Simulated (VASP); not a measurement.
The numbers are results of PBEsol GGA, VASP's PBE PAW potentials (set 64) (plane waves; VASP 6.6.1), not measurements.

A VASP calculation is set up with these files.

**KPOINTS**
```
K-points
0
gamma
  10 10 7
```

### INCAR
```
# general
SYSTEM   =  YB2
PREC     =  Accurate
ENCUT    =  520   # plane-wave cut-off (eV)
LREAL    =  .FALSE.   # projection in real space or not
LASPH    =  .TRUE.   # aspherical one-centre terms

# electronic loop
EDIFF    =  1E-6   # SCF stop (eV)
NELM     =  100   # most electronic steps
ALGO     =  Normal   # blocked Davidson
LMAXMIX  =  4

# smearing
ISMEAR   =  1
SIGMA    =  0.1

# functional
GGA      =  PS   # PBEsol

# ions
IBRION   =  2   # conjugate gradients
NSW      =  60
ISIF     =  3   # ions, shape and volume
EDIFFG   =  -0.02   # ionic stop

# output
LWAVE    =  .FALSE.
LCHARG   =  .FALSE.
```

File POSCAR:
```
YB2
1.0
  3.2705269706   0.0000000000   0.0000000000
 -1.6352634853   2.8323591546   0.0000000000
  0.0000000000   0.0000000000   3.8269154400
Y B
1 2
Cart
  0.0000000000   0.0000000000   0.0000000000
 -0.0000016353   1.8882403805   1.9134577200
  1.6352651206   0.9441187741   1.9134577200
```

POTCAR, in this order: Y_sv B (PBE.64 set). Program: vasp_std.

The resulting files:

File OUTCAR:
```
 ion  position               nearest neighbor table
   1  0.000  0.000  0.000-   2 2.69   3 2.69   2 2.69   3 2.69   2 2.69   2 2.69   3 2.69   3 2.69
                             3 2.69   3 2.69   2 2.69   2 2.69
   2  0.333  0.667  0.500-   3 1.89   3 1.89   3 1.89   1 2.69   1 2.69   1 2.69   1 2.69   1 2.69
                             1 2.69
   3  0.667  0.333  0.500-   2 1.89   2 1.89   2 1.89   1 2.69   1 2.69   1 2.69   1 2.69   1 2.69
                             1 2.69
  LATTYP: Found a hexagonal cell.
 ALAT       =     3.2705269706
 C/A-ratio  =     1.1701219633
 Subroutine PRICEL returns:
 Original cell was already a primitive cell.
 Subroutine GETGRP returns: Found 24 space group operations
The static configuration has the point symmetry D_6h.
The dynamic configuration has the point symmetry D_6h.
 Subroutine INISYM returns: Found 24 space group operations
 Subroutine IBZKPT returns following result:
 Found     56 irreducible k-points:

 Following reciprocal coordinates:
            Coordinates               Weight
  0.000000  0.000000  0.000000      1.000000
  0.100000 -0.000000  0.000000      6.000000
  0.200000 -0.000000  0.000000      6.000000
  0.300000 -0.000000  0.000000      6.000000
  0.400000  0.000000  0.000000      6.000000
  0.500000  0.000000  0.000000      3.000000
  0.100000  0.100000  0.000000      6.000000
  0.200000  0.100000  0.000000     12.000000
  0.300000  0.100000  0.000000     12.000000
  0.400000  0.100000  0.000000     12.000000
  0.200000  0.200000  0.000000      6.000000
  0.300000  0.200000  0.000000     12.000000
  0.400000  0.200000  0.000000      6.000000
  0.300000  0.300000  0.000000      6.000000
  0.000000  0.000000  0.142857      2.000000
  0.100000 -0.000000  0.142857     12.000000
  0.200000 -0.000000  0.142857     12.000000
  0.300000 -0.000000  0.142857     12.000000
  0.400000  0.000000  0.142857     12.000000
  0.500000  0.000000  0.142857      6.000000
  0.100000  0.100000  0.142857     12.000000
  0.200000  0.100000  0.142857     24.000000
  0.300000  0.100000  0.142857     24.000000
  0.400000  0.100000  0.142857     24.000000
  0.200000  0.200000  0.142857     12.000000
  0.300000  0.200000  0.142857     24.000000
  0.400000  0.200000  0.142857     12.000000
  0.300000  0.300000  0.142857     12.000000
  0.000000  0.000000  0.285714      2.000000
  0.100000 -0.000000  0.285714     12.000000
  0.200000 -0.000000  0.285714     12.000000
  0.300000 -0.000000  0.285714     12.000000
  0.400000  0.000000  0.285714     12.000000
  0.500000  0.000000  0.285714      6.000000
  0.100000  0.100000  0.285714     12.000000
  0.200000  0.100000  0.285714     24.000000
  0.300000  0.100000  0.285714     24.000000
  0.400000  0.100000  0.285714     24.000000
  0.200000  0.200000  0.285714     12.000000
  0.300000  0.200000  0.285714     24.000000
   k-points           NKPTS =     56   k-points in BZ     NKDIM =     56   number of bands    NBANDS=     12
   number of dos      NEDOS =    301   number of ions     NIONS =      3
   total plane-waves  NPLWV =  16128
   dimension x,y,z NGX =    24 NGY =   24 NGZ =   28
   dimension x,y,z NGXF=    48 NGYF=   48 NGZF=   56
   ions per type =               1   2
   PREC   = accura    normal or accurate (medium, high low for compatibility)
   ISTART =      0    job   : 0-new  1-cont  2-samecut
   ICHARG =      2    charge: 1-file 2-atom 10-const
   ISPIN  =      1    spin polarized calculation?
   LNONCOLLINEAR =      F non collinear calculations
   LSORBIT =      F    spin-orbit coupling
   INIWAV =      1    electr: 0-lowe 1-rand  2-diag
   ENCUT  =  520.0 eV  38.22 Ry    6.18 a.u.   6.08  6.08  7.12*2*pi/ulx,y,z
...
```

OSZICAR:
```
       N       E                     dE             d eps       ncg     rms          rms(c)
DAV:   1     0.432981409424E+02    0.43298E+02   -0.86179E+03  1344   0.135E+03
DAV:   2    -0.221287381081E+02   -0.65427E+02   -0.61344E+02  1616   0.239E+02
DAV:   3    -0.247052253359E+02   -0.25765E+01   -0.25332E+01  1912   0.382E+01
DAV:   4    -0.247807155655E+02   -0.75490E-01   -0.75431E-01  1804   0.643E+00
DAV:   5    -0.247830131253E+02   -0.22976E-02   -0.22974E-02  1972   0.856E-01    0.371E+01
DAV:   6    -0.228839259182E+02    0.18991E+01   -0.44825E+00  1648   0.132E+01    0.293E+01
DAV:   7    -0.228494821597E+02    0.34444E-01   -0.17527E+00  1980   0.821E+00    0.122E+01
DAV:   8    -0.228383556521E+02    0.11127E-01   -0.89196E-01  1596   0.627E+00    0.332E+00
DAV:   9    -0.227965950206E+02    0.41761E-01   -0.22910E-01  1572   0.313E+00    0.688E-01
DAV:  10    -0.227955308350E+02    0.10642E-02   -0.84551E-03  1664   0.821E-01    0.453E-01
DAV:  11    -0.227955392265E+02   -0.83916E-05   -0.44551E-04  1884   0.184E-01    0.394E-02
DAV:  12    -0.227955330960E+02    0.61306E-05   -0.28103E-05  1692   0.401E-02    0.302E-02
DAV:  13    -0.227955325803E+02    0.51565E-06   -0.46624E-06  1844   0.166E-02
   1 F= -.22795533E+02 E0= -.22795089E+02  d E =-.227955E+02
```

OUTCAR:
```
------------------------ aborting loop because EDIFF is reached ----------------------------------------
  FORCE on cell =-STRESS in cart. coord.  units (eV):
  Direction    XX          YY          ZZ          XY          YZ          ZX
  --------------------------------------------------------------------------------------
  Total        0.0529372      0.0529372     -0.0348233      0.0000000      0.0000000      0.0000000
  in kB        2.3925261      2.3925256     -1.5738586      0.0000000      0.0000000      0.0000000
  external PRESSURE =       1.0703977 kB  Pullay stress =       0.0000000 kB
  volume of cell :       35.45
      direct lattice vectors                 reciprocal lattice vectors
     3.270526971  0.000000000  0.000000000     0.305761123  0.176531285  0.000000000
    -1.635263485  2.832359155  0.000000000     0.000000000  0.353062569  0.000000000
     0.000000000  0.000000000  3.826915440     0.000000000  0.000000000  0.261307054
  FREE ENERGIE OF THE ION-ELECTRON SYSTEM (eV)
  ---------------------------------------------------
  free  energy   TOTEN  =       -22.7955325803 eV

  energy  without entropy=      -22.7942013644  energy(sigma->0) =      -22.79508884

 reached required accuracy - stopping structural energy minimisation
```
(Selected blocks of OUTCAR.)

The structure comes from a computed database's YB2 entry (P6/mmm); how it stands against other phases isn't given here. It was relaxed first. The start is the result of an earlier pass. The electron count is odd and the run is not spin-polarised, which forces a metal.
